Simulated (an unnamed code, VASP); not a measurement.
# Te2Mo: VASP beside the unnamed code, part 3 of 3

Wanted: the spread between two codes on one cell, functional and k mesh. The cell is taken from a series of runs on this material, whose earlier steps may have relaxed, scaled, displaced or heated it; both programs get it as it stands.

VASP 6.6.1 and the unnamed code.

So far: The structure; VASP: zone-centre phonons, PBEsol.

**3. The unnamed code: zone-centre phonons, PBEsol**

Level of this step: the unnamed code beside VASP: Kohn-Sham DFT, plane waves, PBEsol (unnamed code).

The unnamed code runs on its default PAW (the set named soft_2) files.

The same cell, functional and mesh now go to the unnamed code, which takes its cutoff from its data sets.

Input file input.yaml:

```yaml
crystal:
  lattice:
    - [3.4910240159, 0.0, 0.0]
    - [-1.745512008, 3.023315483, 0.0]
    - [0.0, 0.0, 31.0]
  atoms:
    - { symbol: Mo, position: [0.3333333333, 0.6666666667, 0.3225806452] }
    - { symbol: Te, position: [0.6666666667, 0.3333333333, 0.3807550545] }
    - { symbol: Te, position: [0.6666666667, 0.3333333333, 0.2644062358] }
  periodic: [true, true, false]
kpoints:
  mp_grid: { grid: [12, 12, 1] }
hamiltonian:
  xc: pbesol
scf:
  occupations: { method: fixed }
output:
  eigenvalues: true
phonons:
  method: dfpt
  dielectric: true
  raman: true
```

The run is started by

```console
dft run input.yaml --threads 8 --pin off --max-ram 14336MiB --backend cpu --events-out ev --progress --plain --runs-dir out
```

Numbers of over 12 decimals in the logs are rounded to 6 here.

Log:

```text
Warning: phonons.dielectric: true without phonons.rigid_motions: the static dielectric tensor ε⁰ will be withheld (ε∞, Z* and the rows of modes are given); for a crystal or a slab, whose only rigid motions are the translations, set phonons.rigid_motions: translations
Warning: crystal.symmetry: narrowed to the stabiliser of the run's FFT grids — unitary ops 12 → 6. A phonons.method: dfpt run fills in the rows of the dynamical matrix that it does not solve by its symmetry operations, which is exact only for operations that map its FFT grids onto themselves: filled in by any other, the frequencies could depend on the order in which like atoms are typed, or, by more than the grids' own error, on where the crystal sits among the grids' points. Excluded: 6 operations. The run can therefore solve more perturbations, solve them on more k-points, or both, and cost more. [rest of the remark cut]
Engine: dft, aarch64-unknown-linux-gnu
Pseudopotentials: kind: paw
Pseudopotential: Mo, paw, valence charge 14, recommended cutoff 420 eV (normal), Mo.paw
Pseudopotential: Te, paw, valence charge 16, recommended cutoff 420 eV (normal), Te.paw
Functional definition: PBEsol
  exchange = pbesol_x
  correlation = pbesol_c
Crystal: 3 atoms, lattice volume = 327.188 Å³
Basis set: ecut = 420 eV, 6373 PW (Γ), exchange–correlation on 48×48×432 points (8 copies of the dense FFT grid, shifted against one another)
Bands: 28, of which v1, the nominal top of the filled ones, is band 23 counted from 1 (22 counted from 0)
Symmetry: 12 space group operations
k-points: 43 of 144 (irreducible under 2 space group operations, time reversal used)
Non-local potential: Mo, projectors of the file, l = 0: 3, l = 1: 2, l = 2: 2, l = 3: 1
Non-local potential: Te, projectors of the file, l = 0: 2, l = 1: 2, l = 2: 2, l = 3: 2
PAW form: soft (Blöchl's): semilocal exchange-correlation on the pseudo side does not see the compensation charge
PAW frozen core: Mo, regenerated for the run's functional, and the local potential with it (the file was generated under x = pbe(κ = 0.804, μ = 0.219515), c = pbe(β = 0.066725))
PAW frozen core: Te, regenerated for the run's functional, and the local potential with it (the file was generated under x = pbe(κ = 0.804, μ = 0.219515), c = pbe(β = 0.066725))
PAW one-centre angular grid: Mo, 590 points (default); XC on 64 Gauss nodes
PAW one-centre angular grid: Te, 590 points (default); XC on 64 Gauss nodes
Initial density: superposition of atomic densities (neutral atoms: chi_scale 0, normalization atom), corrected by the library's trained network
Initial wavefunctions: pseudopotential atomic-orbital guess
Functional: x = pbesol(κ = 0.804, μ = 0.123457), c = pbesol(β = 0.046)
SCF iter   1: F=—  HF=-18701.271972 eV  |F-HF|=—  |Δ(HF+E_count)|=         —  Δρ=2.72e-3  dr2=1.30e-2  ethr=1.77e-3  ⟨swp⟩=7.7  Hψ=5905  notcnv=0  defer=125
preconditioner: auto → Resta (q_TF=auto, 1.967 Å⁻¹)  ε∞=2.4  [insulator: Δε(μ)=1.232 eV  Ē_g=7.418 eV  n_scr=18 (ndim 8)  ℏωp=8.7 eV  f_vac=0.750  ε∞_Penn≈2.4  vacuum switching on, ρ_ref=4.0e-3 e/Å³]
SCF iter   2: F=—  HF=-18701.275068 eV  |F-HF|=—  |Δ(HF+E_count)|=   3.10e-3  Δρ=1.43e-3  dr2=7.30e-3  ethr=2.83e-5  ⟨swp⟩=4.0  Hψ=2988  notcnv=0  defer=129
SCF iter   3: F=—  HF=-18701.277458 eV  |F-HF|=—  |Δ(HF+E_count)|=   2.39e-3  Δρ=1.28e-3  dr2=1.46e-2  ethr=1.59e-5  ⟨swp⟩=4.7  Hψ=2452  notcnv=0  defer=129
SCF iter   4: F=—  HF=-18701.276387 eV  |F-HF|=—  |Δ(HF+E_count)|=   1.07e-3  Δρ=2.01e-4  dr2=8.65e-5  ethr=1.59e-5  ⟨swp⟩=3.2  Hψ=1741  notcnv=0  defer=129
SCF iter   5: F=—  HF=-18701.276426 eV  |F-HF|=—  |Δ(HF+E_count)|=   3.82e-5  Δρ=5.74e-5  dr2=1.02e-5  ethr=1.88e-7  ⟨swp⟩=4.1  Hψ=2938  notcnv=0  defer=129
SCF iter   6: F=—  HF=-18701.276427 eV  |F-HF|=—  |Δ(HF+E_count)|=   1.30e-6  Δρ=1.77e-5  dr2=1.20e-6  ethr=2.22e-8  ⟨swp⟩=3.0  Hψ=2424  notcnv=0  defer=125
SCF iter   7: F=—  HF=-18701.276513 eV  |F-HF|=—  |Δ(HF+E_count)|=   8.66e-5  Δρ=5.27e-6  dr2=1.56e-7  ethr=2.60e-9  ⟨swp⟩=3.2  Hψ=2136  notcnv=0  defer=126
SCF iter   8: F=—  HF=-18701.276514 eV  |F-HF|=—  |Δ(HF+E_count)|=   1.15e-7  Δρ=1.75e-6  dr2=9.65e-9  ethr=3.38e-10  ⟨swp⟩=3.7  Hψ=2830  notcnv=0  defer=126
SCF iter   9: F=—  HF=-18701.276514 eV  |F-HF|=—  |Δ(HF+E_count)|=   7.45e-9  Δρ=3.16e-7  dr2=3.29e-10  ethr=2.10e-11  ⟨swp⟩=3.4  Hψ=2238  notcnv=0  defer=126
SCF iter  10: F=-18701.276514 eV  HF=-18701.276514 eV  |F-HF|=1.02e-10  |Δ(HF+E_count)|=   1.34e-9  Δρ=5.99e-8  dr2=1.19e-11  ethr=1.00e-12  ⟨swp⟩=28.1  Hψ=13140  notcnv=0
SCF 1 converged in 10 iterations: F = -18701.276514 eV  dr2 = 1.19e-11
  greatest PAW one-centre occupation: 0.999 electrons in one spin orbital (limit 2), on the Mo atom at site 0 (counted from 0), in its partial waves of l = 0
DFPT response loops at Γ: preconditioner auto → none (the input reference at scf.mixing.eps_inf says where Resta's filter doesn't serve); β = 0.50; Broyden in place of MSR1
── the response to a field inside a basis, on 16×16×2 k-points: an SCF that follows is theirs, and a resumed run solves both again ──
Bands: 24, of which v1, the nominal top of the filled ones, is band 23 counted from 1 (22 counted from 0)
k-points: 136
Initial density: handed on by an earlier stage of this run
Initial wavefunctions: pseudopotential atomic-orbital guess (no wavefunctions were taken with the density)
Eigensolver: Dense (136 Hₖ)
SCF iter   1: F=—  HF=-18701.264304 eV  |F-HF|=—  |Δ(HF+E_count)|=         —  Δρ=6.38e-5  dr2=2.95e-6  ethr=1.00e-1
preconditioner: auto → Resta (q_TF=auto, 1.967 Å⁻¹)  ε∞=3.1  [insulator: Δε(μ)=1.210 eV  Ē_g=5.974 eV  n_scr=18 (ndim 8)  ℏωp=8.7 eV  f_vac=0.749  ε∞_Penn≈3.1  vacuum switching on, ρ_ref=2.6e-3 e/Å³]
SCF iter   2: F=—  HF=-18701.264307 eV  |F-HF|=—  |Δ(HF+E_count)|=   3.00e-6  Δρ=3.32e-5  dr2=8.49e-7  ethr=6.42e-9
SCF iter   3: F=—  HF=-18701.264308 eV  |F-HF|=—  |Δ(HF+E_count)|=   1.31e-6  Δρ=5.24e-6  dr2=2.86e-7  ethr=1.85e-9
SCF iter   4: F=—  HF=-18701.264308 eV  |F-HF|=—  |Δ(HF+E_count)|=   9.51e-9  Δρ=3.66e-6  dr2=1.34e-7  ethr=6.22e-10
SCF iter   5: F=—  HF=-18701.264308 eV  |F-HF|=—  |Δ(HF+E_count)|=   1.28e-8  Δρ=1.03e-6  dr2=9.01e-9  ethr=2.91e-10
SCF iter   6: F=—  HF=-18701.264308 eV  |F-HF|=—  |Δ(HF+E_count)|=  2.18e-11  Δρ=2.46e-7  dr2=5.30e-10  ethr=1.96e-11
SCF iter   7: F=-18701.264308 eV  HF=-18701.264308 eV  |F-HF|=2.91e-11  |Δ(HF+E_count)|=  3.64e-11  Δρ=2.87e-8  dr2=9.93e-12  ethr=1.15e-12
SCF 1 converged in 7 iterations: F = -18701.264308 eV  dr2 = 9.93e-12
DFPT response loops at Γ: mixed as the last ones told, above
DFPT response loops at Γ: mixed as the last ones told, above
SCF converged after 10 iterations
Free energy (F): -18701.276514 eV
Harris-Foulkes:  -18701.276514 eV  (|F-HF|=1.02e-10)
Internal energy: -18701.276514 eV  (E = F + TS)
E sigma→0 (E₀):  -18701.276514 eV
Fermi energy:    -4.926745 eV
--- Per-component energies (eV) ---
  E_band       = -1362.117894
  E_kinetic    = 805.811480
  E_local      = -110586.728877  (includes V_loc(G=0)·N_el)
  E_nonlocal   = -469.561025
  E_hartree    = 55116.830317
  E_xc         = -430.152551
  E_vxc        = -438.130164  (∫ρ·V_xc dr)
  E_paw        = -12314.378992  (= ΣΔE_a)
  E_vpaw       = -907.169299  (= ΣTr[D̂ρ^β])
  E_aug_tail   = -0.000309  (compensation charges beyond the density's cutoff)
  E_ewald      = 49175.944514
  E_core_change = 0.958930  (= ΣΔE_core)
  E_smearing   = -0.000000  (= −TS)
  E_closure    = -0.000000  (closes the sum)
  Σ components = -18701.276514   (vs F -18701.276514, Δ=0.00e0)
--- Band table (eV; the first three rows and the last of 43) ---
  k-point 0: bands = [... 19 lower, -6.5582, -5.7537, -5.7537, -5.4935, -1.6543 (-1.6543°), -1.6543 (-1.6543°), -1.3574, -1.3574, ... 1 higher]
  k-point 1: bands = [... 19 lower, -6.4739, -5.8862, -5.6811, -5.4943, -2.0780, -1.9605, -1.5804 (-1.5804°), -1.5729, ... 1 higher]
  k-point 2: bands = [... 19 lower, -6.2352, -6.2115, -5.7446, -5.5561, -2.8843, -2.6299, -2.0896, -1.3979, ... 1 higher]
  k-point 42: bands = [... 19 lower, -7.8848, -7.6450, -6.3611, -5.2370, -3.4403, -2.9933, -2.8426, -1.0978, ... 1 higher]
  ° read free of the cell's end (the report's vacuum.weakly_bound_levels)
--- Phonons (Γ-DFPT): 6 representative perturbations + reference, on 43 of 144 k-points (Σ response iterations 25) ---
  ASR residual: 2.682e-4 → 0.000e0 eV/Å²; symmetrization residual: 7.167e-5 eV/Å²
  The last average, over the group as it would stand without the narrowing to the FFT grids, took up to 1.428e-6 eV/Å² of the zone centre's force constants
  ASR residual per site (eV/Å²): 2.68e-4 1.87e-4 1.91e-4
  Γ frequencies (cm⁻¹): 0.00 0.00 0.00 118.18 118.18 173.33 238.21 238.21 295.28
  ε∞ (high-frequency dielectric tensor):
        5.146430    -0.000000     0.000000
       -0.000000     5.146430     0.000000
        0.000000     0.000000     1.202958
  α∞ (the layer's polarisability for a field applied outside it; Å, Gaussian; ε∞ is over the cell's 31.000 Å):
       10.228834    -0.000000     0.000000
       -0.000000    10.228834     0.000000
        0.000000     0.000000     0.500677
  ε⁰ (static dielectric tensor): not given — the deck does not say what the cell's rigid motions are, and on a molecule in a box or a wire the rigid rotations would enter the sum over the modes at Γ. For a crystal or a slab, whose only rigid motions are the translations, set phonons.rigid_motions: translations.
  Born effective charges Z* (e; rows j = field, columns β = displacement):
    site 0:
        -3.31264    0.00000    0.00000
         0.00000   -3.31264    0.00000
         0.00000    0.00000   -0.15901
    site 1:
         1.65632   -0.00000    0.00000
        -0.00000    1.65632    0.00000
         0.00000    0.00000    0.07950
    site 2:
         1.65632   -0.00000   -0.00000
        -0.00000    1.65632   -0.00000
        -0.00000   -0.00000    0.07950
  Z* charge neutrality: 1.594e-3 e pre-enforcement
  solved inside a basis spanned on kpoints, on 16×16×2 k-points transformed towards the longest dipole: ε∞ is read to err by 1.7e-2, Z* by 1.8e-2 e (field_mesh: kpoints solves on kpoints); Z* is corrected for what the basis lacks
  Raman tensors (in the event stream and the table raman_tensors.tsv): an entry may err by 2.8e-1 Å², one of the second-order susceptibility by 1.5e-1 pm/V (basis, points and sum rule); their sum over the sites missed zero by 3.267e-4 Å² ahead of its enforcement
  optical modes at Γ without the LO–TO term, one row a degenerate level:
      ω (cm⁻¹)  modes    IR ((D/Å)²/amu)  static Raman (Å⁴/amu)  depolarisation
        118.18      2             0.0000                 0.1284           0.750
        173.33      1             0.0000               454.6788           0.117
        238.21      2             7.2612                 0.7518           0.750
        295.28      1             0.0084                 0.0000               —
```

Wall time 8.3 min (8 threads of Arm Neoverse V2, shared host); peak memory 3.8 GiB.

Reading the cycles: dr2 is the Hartree energy of the density residual (eV), the measure of convergence; HF is the Harris–Foulkes estimate of the energy, which meets the free energy F at convergence.

**4. Side by side**

Known differences besides the potentials themselves: fixed occupations in the unnamed code, narrow Gaussian smearing in VASP; the unnamed code cuts the interaction across the vacuum, VASP repeats the sheet without a dipole correction; VASP's response is taken on the typed mesh, the unnamed code refines its own for the field response alone; the data sets hold 46 valence electrons in the unnamed code (on its default PAW (the set named soft_2) files) and 26 in VASP; the cutoff is 420 eV in the unnamed code and 500 eV in VASP; the unnamed code makes its cores anew for this functional, VASP keeps those of its PBE data sets. Total energies have different zeros and are not compared.

Both answers:

```tsv
quantity	unnamed code	VASP	difference
optical mode 1 to 2 (cm⁻¹)	118.2	118.2	-0.04 %
optical mode 3 (cm⁻¹)	173.3	174.0	-0.38 %
optical mode 4 to 5 (cm⁻¹)	238.2	238.2	-0.01 %
optical mode 6 (cm⁻¹)	295.3	296.2	-0.30 %
```

Not compared: the dielectric constant (it scales with the vacuum, whose height the programs need not share). Modes are paired by rising frequency, not by their patterns, so a pair may set unlike modes beside each other; they are those without the splitting of longitudinal modes. Where the cell holds vacuum, a pressure given here is an average over it and none of the material.

**5. What came out**

- r.m.s. difference of the optical zone-centre modes, each program's sorted by frequency (zone-centre phonons, PBEsol): 0.45 cm⁻¹

The r.m.s. difference of the optical zone-centre modes, each program's sorted by frequency is 0.45 cm⁻¹ (zone-centre phonons, PBEsol). The data sets hold unlike numbers of valence electrons (46 in the unnamed code and 26 in VASP), so part of the differences may come from the potentials. How closely two codes agree says nothing of how well the functional describes the real material.

[Lines on the potential files, build, host, timing and source positions are cut from VASP's logs without a mark.]

[Logs are printed without paths, hosts, clocks, repeated set-up lines and the standing remarks that a program may print on its own settings, such as how far it seeks lower states.]

[Hosts, paths, dates, database ids (printed as entryN), source tags and the programs' standing remarks are cut or masked in the printed files.]

[VASP runs that did not converge can be left out without a line of their own.]
